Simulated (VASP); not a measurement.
Method: PBE GGA with D3 dispersion (zero damping), VASP's PBE PAW potentials (set 64) (plane waves; VASP).

VASP input:

### KPOINTS
```
kpoints
0
gamma
  6 6 3
0 0 0
```

File POSCAR:
```
PbI2
1
    2.2748807824    -3.9402092572     0.0000000000
    2.2748807824     3.9402092572     0.0000000000
    0.0000000000     0.0000000000     6.9508384862
Pb I
1 2
Direct
  0.0000000000   0.0000000000   0.0000000000
  0.3333330000   0.6666670000   0.2681109628
  0.6666670000   0.3333330000   0.7318890372
```

### INCAR
```
SYSTEM = PbI2
PREC = Accurate; ENCUT = 520; LREAL = .FALSE.
LASPH = .TRUE.
EDIFF = 1E-7; NELM = 100; ALGO = Normal
LMAXMIX = 4
ISMEAR = 0; SIGMA = 0.05
GGA = PE; IVDW = 11
IBRION = 2; NSW = 30; ISIF = 4
EDIFFG = -0.01
LWAVE = .FALSE.; LCHARG = .FALSE.
```

POTCAR, in this order: Pb_d I (PBE.64 set). Program: vasp_std.

The run wrote:

### OSZICAR
```
       N       E                     dE             d eps       ncg     rms          rms(c)
DAV:   1     0.236698266455E+03    0.23670E+03   -0.11950E+04   612   0.138E+03
DAV:   2     0.134284359995E+02   -0.22327E+03   -0.21801E+03   696   0.327E+02
DAV:   3    -0.803290896811E+01   -0.21461E+02   -0.21225E+02   814   0.110E+02
DAV:   4    -0.871132894079E+01   -0.67842E+00   -0.67749E+00   830   0.235E+01
DAV:   5    -0.872223967859E+01   -0.10911E-01   -0.10910E-01   766   0.271E+00    0.365E+00
DAV:   6    -0.854892341643E+01    0.17332E+00   -0.44619E-01   778   0.485E+00    0.246E+00
DAV:   7    -0.854605196868E+01    0.28714E-02   -0.17924E-01   756   0.225E+00    0.111E+00
DAV:   8    -0.854811348826E+01   -0.20615E-02   -0.23460E-02   640   0.148E+00    0.227E-01
DAV:   9    -0.854822796424E+01   -0.11448E-03   -0.27405E-03   660   0.446E-01    0.999E-02
DAV:  10    -0.854837139246E+01   -0.14343E-03   -0.37169E-04   642   0.158E-01    0.312E-02
DAV:  11    -0.854838968222E+01   -0.18290E-04   -0.45132E-05   734   0.422E-02    0.134E-02
DAV:  12    -0.854839110324E+01   -0.14210E-05   -0.10989E-05   682   0.205E-02    0.343E-03
DAV:  13    -0.854839118522E+01   -0.81979E-07   -0.83761E-07   710   0.587E-03
   1 F= -.92178213E+01 E0= -.92178213E+01  d E =-.921782E+01
       N       E                     dE             d eps       ncg     rms          rms(c)
DAV:   1    -0.854933596194E+01   -0.94486E-03   -0.50035E-02   612   0.943E-01    0.826E-02
DAV:   2    -0.854951027084E+01   -0.17431E-03   -0.19820E-03   666   0.267E-01    0.270E-02
DAV:   3    -0.854950659272E+01    0.36781E-05   -0.43624E-05   718   0.521E-02    0.222E-02
DAV:   4    -0.854950397246E+01    0.26203E-05   -0.63014E-06   704   0.173E-02    0.101E-02
DAV:   5    -0.854950329370E+01    0.67877E-06   -0.14787E-06   664   0.920E-03    0.157E-03
DAV:   6    -0.854950314710E+01    0.14659E-06   -0.10555E-07   326   0.300E-03    0.118E-03
DAV:   7    -0.854950310693E+01    0.40171E-07   -0.32004E-08   318   0.227E-03
   2 F= -.92189674E+01 E0= -.92189674E+01  d E =-.114603E-02
       N       E                     dE             d eps       ncg     rms          rms(c)
DAV:   1    -0.854973035556E+01   -0.22721E-03   -0.45028E-01   612   0.283E+00    0.245E-01
DAV:   2    -0.855131422825E+01   -0.15839E-02   -0.17980E-02   664   0.803E-01    0.836E-02
DAV:   3    -0.855128362712E+01    0.30601E-04   -0.40198E-04   706   0.159E-01    0.693E-02
DAV:   4    -0.855126463643E+01    0.18991E-04   -0.56900E-05   686   0.523E-02    0.315E-02
DAV:   5    -0.855126157520E+01    0.30612E-05   -0.13815E-05   668   0.281E-02    0.498E-03
DAV:   6    -0.855126123613E+01    0.33907E-06   -0.13818E-06   728   0.926E-03    0.501E-03
DAV:   7    -0.855126116706E+01    0.69073E-07   -0.68174E-08   320   0.220E-03
   3 F= -.92207411E+01 E0= -.92207411E+01  d E =-.291977E-02
       N       E                     dE             d eps       ncg     rms          rms(c)
DAV:   1    -0.855126063688E+01    0.59925E-06   -0.21334E-02   612   0.615E-01    0.535E-02
DAV:   2    -0.855133482683E+01   -0.74190E-04   -0.84375E-04   656   0.174E-01    0.184E-02
DAV:   3    -0.855133324481E+01    0.15820E-05   -0.18643E-05   716   0.341E-02    0.150E-02
DAV:   4    -0.855133192905E+01    0.13158E-05   -0.27006E-06   684   0.115E-02    0.697E-03
DAV:   5    -0.855133150656E+01    0.42249E-06   -0.65876E-07   640   0.612E-03    0.101E-03
DAV:   6    -0.855133141998E+01    0.86583E-07   -0.46391E-08   312   0.193E-03
   4 F= -.92207982E+01 E0= -.92207982E+01  d E =-.297685E-02
       N       E                     dE             d eps       ncg     rms          rms(c)
DAV:   1    -0.855148495689E+01   -0.15345E-03   -0.10472E-02   612   0.729E-01    0.684E-02
DAV:   2    -0.855139274004E+01    0.92217E-04   -0.39589E-04   820   0.217E-01    0.398E-02
DAV:   3    -0.855133890050E+01    0.53840E-04   -0.73695E-05   764   0.105E-01    0.161E-02
DAV:   4    -0.855133409008E+01    0.48104E-05   -0.17008E-05   838   0.458E-02    0.377E-03
DAV:   5    -0.855133421823E+01   -0.12814E-06   -0.11848E-06   886   0.105E-02    0.201E-03
DAV:   6    -0.855133428272E+01   -0.64494E-07   -0.91863E-08   344   0.284E-03
   5 F= -.92208451E+01 E0= -.92208451E+01  d E =-.469260E-04
```

**OUTCAR**
```
------------------------ aborting loop because EDIFF is reached ----------------------------------------
 Edisp (eV)   -0.66951
  FORCE on cell =-STRESS in cart. coord.  units (eV):
  Direction    XX          YY          ZZ          XY          YZ          ZX
  --------------------------------------------------------------------------------------
  Total       0.48174     0.48174     0.44330     0.00000     0.00000    -0.00000
  in kB       6.19404     6.19404     5.69987     0.00000     0.00000    -0.00000
  external pressure =        6.03 kB  Pullay stress =        0.00 kB
  volume of cell :      124.61
      direct lattice vectors                 reciprocal lattice vectors
     2.276702947 -3.943365362  0.000000000     0.219615827 -0.126795251 -0.000000000
     2.276702947  3.943365362  0.000000000     0.219615827  0.126795251  0.000000000
     0.000000000 -0.000000000  6.939716657    -0.000000000  0.000000000  0.144098102
  FREE ENERGIE OF THE ION-ELECTRON SYSTEM (eV)
  ---------------------------------------------------
  free  energy   TOTEN  =        -9.2208451180 eV

  energy  without entropy=       -9.2208451180  energy(sigma->0) =       -9.22084512

 reached required accuracy - stopping structural energy minimisation
```
(Selected blocks of OUTCAR.)

File CONTCAR:
```
PbI2
   1.00000000000000
     2.2767029474091376   -3.9433653617759288    0.0000000000000000
     2.2767029474091376    3.9433653617759288    0.0000000000000000
     0.0000000000000000   -0.0000000000000001    6.9397166572043849
  Pb              I
     1     2
Direct
     0.0000000000000000    0.0000000000000000    1.0000000000000000
     0.3333330000000032    0.6666669999999968    0.2718661029535672
     0.6666669999999968    0.3333330000000032    0.7281338970464328
```

The compound is PbI2 in the 1T layered structure. This cell is one point of a volume scan, at 0.97 of the reference volume. Symmetry was kept, so distortions that lower it aren't found.
